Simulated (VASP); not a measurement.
VASP ran on this input.

### POSCAR
```
MgS
1
    0.0000000000     2.6000000000     2.6000000000
    2.6000000000     0.0000000000     2.6000000000
    2.6000000000     2.6000000000     0.0000000000
Mg S
1 2
Direct
  0.0000000000   0.0000000000   0.0000000000
  0.5000000000   0.5000000000   0.5000000000
  0.5500000000   0.5500000000   0.5500000000
```

**INCAR**
```
SYSTEM = MgS
PREC = Accurate
ENCUT = 400
EDIFF = 1E-6
NELM = 40
ALGO = Normal
LREAL = .FALSE.
LASPH = .TRUE.
ISMEAR = 0
SIGMA = 0.05
GGA = PE
LWAVE = .FALSE.
LCHARG = .FALSE.
ISIF = 2
```

File KPOINTS:
```
Automatic mesh
0
Gamma
7 7 7
0 0 0
```

POTCAR, in this order: Mg S (PBE.64 set). Program: vasp_std.

What VASP printed:

**standard output**
```
 POSCAR found type information on POSCAR MgS
 POSCAR found :  2 types and       3 ions
 Reading from existing POTCAR
 Reading from existing POTCAR
 LDA part: xc-table for (Slater+PW92), standard interpolation

 -----------------------------------------------------------------------------
|                                                                             |
|           W    W    AA    RRRRR   N    N  II  N    N   GGGG   !!!           |
|           W    W   A  A   R    R  NN   N  II  NN   N  G    G  !!!           |
|           W    W  A    A  R    R  N N  N  II  N N  N  G       !!!           |
|           W WW W  AAAAAA  RRRRR   N  N N  II  N  N N  G  GGG   !            |
|           WW  WW  A    A  R   R   N   NN  II  N   NN  G    G                |
|           W    W  A    A  R    R  N    N  II  N    N   GGGG   !!!           |
|                                                                             |
|     The distance between some ions is very small. Please check the          |
|     nearest-neighbor list in the OUTCAR file.                               |
|     I HOPE YOU KNOW WHAT YOU ARE DOING!                                     |
|                                                                             |
 -----------------------------------------------------------------------------

 POSCAR, INCAR and KPOINTS ok, starting setup
 WAVECAR not read
 entering main loop
       N       E                     dE             d eps       ncg     rms          rms(c)
DAV:   1     0.712582416185E+03    0.71258E+03   -0.65061E+03  1064   0.907E+02
DAV:   2     0.609344428437E+03   -0.10324E+03   -0.98468E+02  1608   0.221E+02
DAV:   3     0.601070316357E+03   -0.82741E+01   -0.80960E+01  1124   0.720E+01
DAV:   4     0.600926203731E+03   -0.14411E+00   -0.14392E+00  1219   0.110E+01
DAV:   5     0.600922464855E+03   -0.37389E-02   -0.37377E-02  1210   0.162E+00    0.221E+03
DAV:   6     0.618229915578E+03    0.17307E+02   -0.47049E+01   995   0.490E+01    0.622E+02
DAV:   7     0.618536121040E+03    0.30621E+00   -0.49133E+00  1452   0.164E+01    0.867E+01
DAV:   8     0.618606542863E+03    0.70422E-01   -0.48406E-01  1097   0.498E+00    0.416E+01
DAV:   9     0.618611089061E+03    0.45462E-02   -0.43053E-02  1193   0.179E+00    0.195E+01
DAV:  10     0.618611649941E+03    0.56088E-03   -0.33157E-03  1150   0.568E-01    0.204E+00
DAV:  11     0.618611593949E+03   -0.55993E-04   -0.39448E-04  1176   0.191E-01    0.431E-01
DAV:  12     0.618611594911E+03    0.96182E-06   -0.17497E-05  1202   0.406E-02    0.420E-02
DAV:  13     0.618611592168E+03   -0.27430E-05   -0.49207E-06  1214   0.188E-02    0.107E-02
DAV:  14     0.618611591983E+03   -0.18463E-06   -0.37493E-07   721   0.521E-03
   1 F= 0.61861159E+03 E0= 0.61861204E+03  d E =-.895413E-03
```

File OUTCAR:
```
------------------------ aborting loop because EDIFF is reached ----------------------------------------
  FORCE on cell =-STRESS in cart. coord.  units (eV):
  Direction    XX          YY          ZZ          XY          YZ          ZX
  --------------------------------------------------------------------------------------
  Total      356.1315852    356.1315852    356.1315852    359.0867301    359.0867301    359.0867301
  in kB    16231.9626842  16231.9626842  16231.9626842  16366.6539144  16366.6539144  16366.6539144
  external PRESSURE =   16231.9626842 kB  Pullay stress =       0.0000000 kB
  volume of cell :       35.15
      direct lattice vectors                 reciprocal lattice vectors
     0.000000000  2.600000000  2.600000000    -0.192307692  0.192307692  0.192307692
     2.600000000  0.000000000  2.600000000     0.192307692 -0.192307692  0.192307692
     2.600000000  2.600000000  0.000000000     0.192307692  0.192307692 -0.192307692
  FREE ENERGIE OF THE ION-ELECTRON SYSTEM (eV)
  ---------------------------------------------------
  free  energy   TOTEN  =       618.6115919829 eV

  energy  without entropy=      618.6124873956  energy(sigma->0) =      618.61203969
```
(Selected blocks of OUTCAR.)

Task: Read input and log: which fault does this run have?
(A) LEPSILON was set with a meta-GGA
(B) POTIM is too large for the ionic optimiser
(C) one atom is typed twice, on or next to the same site
(D) ALGO = VeryFast starts from random orbitals with almost no delay (NELMDL = -1)

Result: C, one atom is typed twice, on or next to the same site. The run ends without an error.

To mend it, correct POSCAR.
File POSCAR:
```
MgS
1
    0.0000000000     2.6000000000     2.6000000000
    2.6000000000     0.0000000000     2.6000000000
    2.6000000000     2.6000000000     0.0000000000
Mg S
1 1
Direct
  0.0000000000   0.0000000000   0.0000000000
  0.5000000000   0.5000000000   0.5000000000
```
The mended run (PBE GGA, plane waves, VASP's PBE PAW potentials (set 64)) converges, and its OSZICAR ends with
```
   1 F= -.85005522E+01 E0= -.85005522E+01  d E =-.182974E-15
```
